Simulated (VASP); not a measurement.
# Sr: surface energy and work function by face, part 4 of 6

Aim: compare the low-index faces of Sr at one level of theory.

VASP 6.6.1; PBE; plane waves and PAW (Sr_sv).

So far. Step 4 (Relaxing the slab, 7 atoms, face Sr(111)): The run ended after 4 ionic steps, 0.004 eV below its first step, once the forces on the free atoms met EDIFFG = -0.03. Step 5 (Potential and states of the slab, 7 atoms, face Sr(111)): The vacuum level lies 2.58 eV above the Fermi level at the upper face; both faces agree, as the slab has next to no dipole.

## (6) Surface relaxation, 7 atoms, face Sr(100)

Input file INCAR:

```
SYSTEM = Sr
PREC = Normal
ENCUT = 320
EDIFF = 1E-05
NELM = 120
ISMEAR = 1
SIGMA = 0.15
LREAL = .FALSE.
ALGO = Fast
GGA = PE
NBANDS = 43
LORBIT = 11
LWAVE = .FALSE.
LCHARG = .FALSE.
KPAR = 4
LASPH = .TRUE.
IBRION = 2
NSW = 40
ISIF = 2
EDIFFG = -0.03
POTIM = 0.4
MAXMIX = 40
```

Input file POSCAR:

```
Sr
1.0
    4.2588830466      0.0000000000      0.0000000000
    0.0000000000      4.2588830466      0.0000000000
    0.0000000000      0.0000000000     33.0689104950
Sr
7
Direct
    0.0000000000      0.0000000000      0.2267991300
    0.5000000000      0.5000000000      0.3178660800
    0.0000000000      0.0000000000      0.4089330400
    0.5000000000      0.5000000000      0.5000000000
    0.0000000000      0.0000000000      0.5910669600
    0.5000000000      0.5000000000      0.6821339200
    0.0000000000      0.0000000000      0.7732008700
```

Input file KPOINTS:

```
Automatic mesh
0
Gamma
7 7 1
0 0 0
```

PAW data sets: Sr_sv (PBE family, release 64).

On the command line:

```bash
$ mpirun -np 4 vasp_std
```

Output:

```text
[... set-up lines as in an earlier step ...]
 entering main loop
       N       E                     dE             d eps       ncg     rms          rms(c)
DAV:   1     0.319501114668E+03    0.31950E+03   -0.27359E+04  1212   0.902E+02
DAV:   2     0.282502264602E+02   -0.29125E+03   -0.28709E+03   970   0.248E+02
DAV:   3    -0.700057379222E+01   -0.35251E+02   -0.34976E+02  1280   0.486E+01
DAV:   4    -0.112048272835E+02   -0.42043E+01   -0.41858E+01  1440   0.186E+01
DAV:   5    -0.114789049868E+02   -0.27408E+00   -0.27381E+00  1373   0.375E+00    0.317E+01
RMM:   6    -0.124638623826E+02   -0.98496E+00   -0.56117E+00  1044   0.355E+00    0.234E+01
RMM:   7    -0.176912310007E+02   -0.52274E+01   -0.49461E+00  1036   0.388E+00    0.336E+01
RMM:   8    -0.106921547916E+02    0.69991E+01   -0.24065E+00  1029   0.338E+00    0.361E+00
RMM:   9    -0.106498085081E+02    0.42346E-01   -0.45789E-01  1136   0.140E+00    0.250E+00
RMM:  10    -0.106948098189E+02   -0.45001E-01   -0.19941E-01  1146   0.738E-01    0.343E+00
RMM:  11    -0.106843517867E+02    0.10458E-01   -0.79019E-02  1144   0.492E-01    0.219E+00
RMM:  12    -0.106678030299E+02    0.16549E-01   -0.73353E-02  1138   0.383E-01    0.451E-01
RMM:  13    -0.106708188856E+02   -0.30159E-02   -0.35204E-02  1193   0.222E-01    0.348E-01
RMM:  14    -0.106726835721E+02   -0.18647E-02   -0.25041E-02  1211   0.162E-01    0.203E-01
RMM:  15    -0.106741263813E+02   -0.14428E-02   -0.14678E-02  1099   0.138E-01    0.150E-01
RMM:  16    -0.106752911576E+02   -0.11648E-02   -0.12448E-02  1135   0.115E-01    0.521E-02
RMM:  17    -0.106760941803E+02   -0.80302E-03   -0.86574E-03   925   0.763E-02    0.422E-02
RMM:  18    -0.106769323696E+02   -0.83819E-03   -0.86508E-03   869   0.608E-02    0.278E-02
RMM:  19    -0.106775505482E+02   -0.61818E-03   -0.63884E-03   809   0.515E-02    0.277E-02
RMM:  20    -0.106782106309E+02   -0.66008E-03   -0.66755E-03   767   0.436E-02    0.223E-02
RMM:  21    -0.106787531365E+02   -0.54251E-03   -0.50189E-03   839   0.548E-02    0.632E-02
RMM:  22    -0.106792424818E+02   -0.48935E-03   -0.54549E-03   746   0.373E-02    0.146E-02
RMM:  23    -0.106796394230E+02   -0.39694E-03   -0.40277E-03   489   0.294E-02    0.136E-02
RMM:  24    -0.106800836927E+02   -0.44427E-03   -0.45184E-03   455   0.273E-02    0.209E-02
RMM:  25    -0.106804321490E+02   -0.34846E-03   -0.34361E-03   553   0.264E-02    0.345E-02
RMM:  26    -0.106808481438E+02   -0.41599E-03   -0.38973E-03   648   0.269E-02    0.514E-02
RMM:  27    -0.106811935221E+02   -0.34538E-03   -0.30089E-03   527   0.252E-02    0.742E-02
RMM:  28    -0.106815085847E+02   -0.31506E-03   -0.32490E-03   433   0.225E-02    0.791E-02
RMM:  29    -0.106817510529E+02   -0.24247E-03   -0.24794E-03   478   0.217E-02    0.827E-02
RMM:  30    -0.106820046293E+02   -0.25358E-03   -0.27130E-03   344   0.186E-02    0.834E-02
[...]
RMM:  60    -0.106843026652E+02   -0.22281E-04   -0.22544E-04   271   0.771E-03    0.228E-02
RMM:  61    -0.106843218124E+02   -0.19147E-04   -0.18112E-04   226   0.691E-03    0.289E-02
RMM:  62    -0.106843397010E+02   -0.17889E-04   -0.19258E-04   226   0.674E-03    0.284E-02
RMM:  63    -0.106843548718E+02   -0.15171E-04   -0.15669E-04   214   0.650E-03    0.295E-02
RMM:  64    -0.106843708091E+02   -0.15937E-04   -0.16658E-04   209   0.633E-03    0.304E-02
RMM:  65    -0.106843836304E+02   -0.12821E-04   -0.13681E-04   212   0.619E-03    0.297E-02
RMM:  66    -0.106843976742E+02   -0.14044E-04   -0.14546E-04   203   0.597E-03    0.307E-02
RMM:  67    -0.106844093052E+02   -0.11631E-04   -0.11966E-04   203   0.578E-03    0.321E-02
RMM:  68    -0.106844216191E+02   -0.12314E-04   -0.12678E-04   197   0.563E-03    0.334E-02
RMM:  69    -0.106844311375E+02   -0.95183E-05   -0.10456E-04   195   0.555E-03    0.332E-02
RMM:  70    -0.106844419497E+02   -0.10812E-04   -0.11107E-04   192   0.542E-03    0.341E-02
RMM:  71    -0.106844448081E+02   -0.28585E-05   -0.94476E-05   332   0.667E-03
   1 F= -.10684445E+02 E0= -.10681696E+02  d E =-.106844E+02
 curvature:   0.00 expect dE= 0.000E+00 dE for cont linesearch  0.000E+00
 trial: gam= 0.00000 g(F)=  0.379E-03 g(S)=  0.000E+00 ort = 0.000E+00 (trialstep = 0.100E+01)
 search vector abs. value=  0.379E-03
 bond charge predicted
       N       E                     dE             d eps       ncg     rms          rms(c)
DAV:   1    -0.106848679726E+02   -0.42602E-03   -0.38526E-02   949   0.769E-01    0.753E-02
RMM:   2    -0.106851057310E+02   -0.23776E-03   -0.13131E-03   966   0.124E-01    0.134E-01
RMM:   3    -0.106849506735E+02    0.15506E-03   -0.13966E-04   920   0.471E-02    0.741E-02
RMM:   4    -0.106849360906E+02    0.14583E-04   -0.89221E-05   880   0.257E-02    0.816E-02
RMM:   5    -0.106849512282E+02   -0.15138E-04   -0.43148E-05   756   0.158E-02    0.109E-01
RMM:   6    -0.106849537080E+02   -0.24797E-05   -0.26985E-05   627   0.118E-02
   2 F= -.10684954E+02 E0= -.10682244E+02  d E =-.508900E-03
[...]
3 F= -.10686254E+02 E0= -.10683447E+02  d E =-.180957E-02
 curvature:  -3.02 expect dE=-0.784E-03 dE for cont linesearch -0.734E-03
 ZBRENT: increasing intervall
 opt :  10.0000  next Energy=   -10.687590 (dE=-0.315E-02)
 bond charge predicted
       N       E                     dE             d eps       ncg     rms          rms(c)
DAV:   1    -0.106848794824E+02    0.13786E-02   -0.13251E+00   912   0.459E+00    0.403E-01
RMM:   2    -0.106871156948E+02   -0.22362E-02   -0.25623E-02   927   0.659E-01    0.281E-01
RMM:   3    -0.106870845653E+02    0.31129E-04   -0.31490E-03  1260   0.217E-01    0.265E-01
RMM:   4    -0.106872337545E+02   -0.14919E-03   -0.13202E-03  1172   0.107E-01    0.259E-01
RMM:   5    -0.106872269281E+02    0.68264E-05   -0.65652E-04  1192   0.731E-02    0.291E-01
RMM:   6    -0.106871977527E+02    0.29175E-04   -0.35329E-04  1003   0.497E-02    0.282E-01
RMM:   7    -0.106872503815E+02   -0.52629E-04   -0.18948E-04   898   0.353E-02    0.291E-01
RMM:   8    -0.106871765996E+02    0.73782E-04   -0.11127E-04   820   0.274E-02    0.273E-01
RMM:   9    -0.106870677585E+02    0.10884E-03   -0.78398E-05   863   0.224E-02    0.235E-01
RMM:  10    -0.106871209051E+02   -0.53147E-04   -0.53443E-05   725   0.171E-02    0.238E-01
RMM:  11    -0.106871385780E+02   -0.17673E-04   -0.24385E-05   576   0.128E-02    0.250E-01
RMM:  12    -0.106871475310E+02   -0.89530E-05   -0.21307E-05   530   0.114E-02
   4 F= -.10687148E+02 E0= -.10684391E+02  d E =-.270272E-02
 curvature:  -5.50 expect dE=-0.326E-03 dE for cont linesearch -0.569E-04
 trial: gam=-0.00879 g(F)=  0.593E-04 g(S)=  0.000E+00 ort = 0.626E-04 (trialstep = 0.280E+01)
 search vector abs. value=  0.582E-04
 reached required accuracy - stopping structural energy minimisation
```

Wall time 2 min (4 MPI ranks of Intel Xeon 6975P-C (Granite Rapids), shared host); peak memory 1.2 GiB.

From OUTCAR (step 6):

```text
   k-points           NKPTS =     10   k-points in BZ     NKDIM =     10   number of bands    NBANDS=     43

   ENCUT  =  320.0 eV  23.52 Ry    4.85 a.u.   6.21  6.21 48.23*2*pi/ulx,y,z

   NELECT =      70.0000    total number of electrons

 E-fermi :   0.2152

 k-point     1 :       0.0000    0.0000    0.0000
  band No.  band energies     occupation
    ...
     31      -2.7574      2.00000
     32      -2.2434      2.00000
     33      -1.6265      2.00000
     34      -1.0460      2.00000
     35      -0.6052      2.00000
     36       0.5874     -0.00252
     37       0.6224     -0.00084
     38       0.6311     -0.00063
     39       0.6879     -0.00008
     40       0.8824     -0.00000
    ...

  Total       -0.7340114     -0.7340114     -0.1312468      0.0000000     -0.0000000      0.0000000
  in kB       -1.9606590     -1.9606590     -0.3505806      0.0000000     -0.0000000      0.0000000
  external PRESSURE =      -1.4239662 kB  Pullay stress =       0.0000000 kB

 POSITION                                       TOTAL-FORCE (eV/Angst)
 -----------------------------------------------------------------------------------
      0.00000      4.25888      7.51348        -0.000000      0.000000     -0.005662
      2.12944      2.12944     10.48813        -0.000000      0.000000     -0.018511
      0.00000      4.25888     13.52513         0.000000     -0.000000     -0.019836
      2.12944      2.12944     16.53446        -0.000000      0.000000      0.000000
      4.25888      4.25888     19.54378        -0.000000      0.000000      0.019836
      2.12944      2.12944     22.58078         0.000000      0.000000      0.018511
      4.25888      4.25888     25.55543        -0.000000      0.000000      0.005662
 -----------------------------------------------------------------------------------
    total drift:                                0.000000     -0.000000     -0.000000

  FREE ENERGIE OF THE ION-ELECTRON SYSTEM (eV)
  ---------------------------------------------------
  free  energy   TOTEN  =       -10.6871475310 eV

  energy  without entropy=      -10.6788775981  energy(sigma->0) =      -10.68439089

[... 1 part as in an earlier step ...]

[... 15 further parts left out ...]
```

CONTCAR:

```
Sr
   1.00000000000000
     4.2588830466000003    0.0000000000000000    0.0000000000000000
     0.0000000000000000    4.2588830466000003    0.0000000000000000
     0.0000000000000000    0.0000000000000000   33.0689104949999972
  Sr
     7
Direct
     0.0000000000000000    1.0000000000000000    0.2272067650283476
     0.5000000000000000    0.5000000000000000    0.3171599070613753
     0.0000000000000000    1.0000000000000000    0.4089983353479160
     0.5000000000000000    0.5000000000000000    0.5000000000000000
     1.0000000000000000    1.0000000000000000    0.5910016646520839
     0.5000000000000000    0.5000000000000000    0.6828400929386247
     1.0000000000000000    1.0000000000000000    0.7727932349716523
```

The run keeps the 16 symmetry operations of its start, so it cannot find a distortion of lower symmetry.

Relaxation path:

```
step  energy less that of the first step (eV)  largest force (eV/Å)
   1                                   0.0000                0.0605
   2                                  -0.0005                0.0615
   3                                  -0.0018                0.0547
   4                                  -0.0027                0.0198
```

The atoms that moved most (Å):

```
atom     dx     dy      dz  length
 Sr6  0.000  0.000   0.023   0.023
 Sr2  0.000  0.000  -0.023   0.023
 Sr7  0.000  0.000  -0.013   0.013
 Sr1  0.000  0.000   0.013   0.013
```

The relaxed structure:

```
Sr
1.0
     4.25888    0.00000    0.00000
     0.00000    4.25888    0.00000
     0.00000    0.00000   33.06891
Sr
7
Direct
  0.00000 0.00000 0.22721
  0.50000 0.50000 0.31716
  0.00000 0.00000 0.40900
  0.50000 0.50000 0.50000
  0.00000 0.00000 0.59100
  0.50000 0.50000 0.68284
  0.00000 0.00000 0.77279
```

This step gave:

* electronic cycles: 96
* free energy (TOTEN): -10.69 eV
* energy at zero smearing: -10.68 eV
* Fermi energy: 0.2152 eV

The run ended after 4 ionic steps, 0.003 eV below its first step, once the forces on the free atoms met EDIFFG = -0.03.

[end of part 4 of 6]

[Lines on the potential files, build, host, timing and source positions are cut from VASP's logs without a mark.]

[Logs are printed without paths, hosts, clocks, repeated set-up lines and the standing remarks that a program may print on its own settings, such as how far it seeks lower states.]

[Hosts, paths, dates, database ids (printed as entryN), source tags and the programs' standing remarks are cut or masked in the printed files.]

[Runs that stopped without an error message from VASP are left out.]

[In band tables of VASP the shares of atoms and orbitals are scaled to a sum of 1 inside the atoms' spheres.]
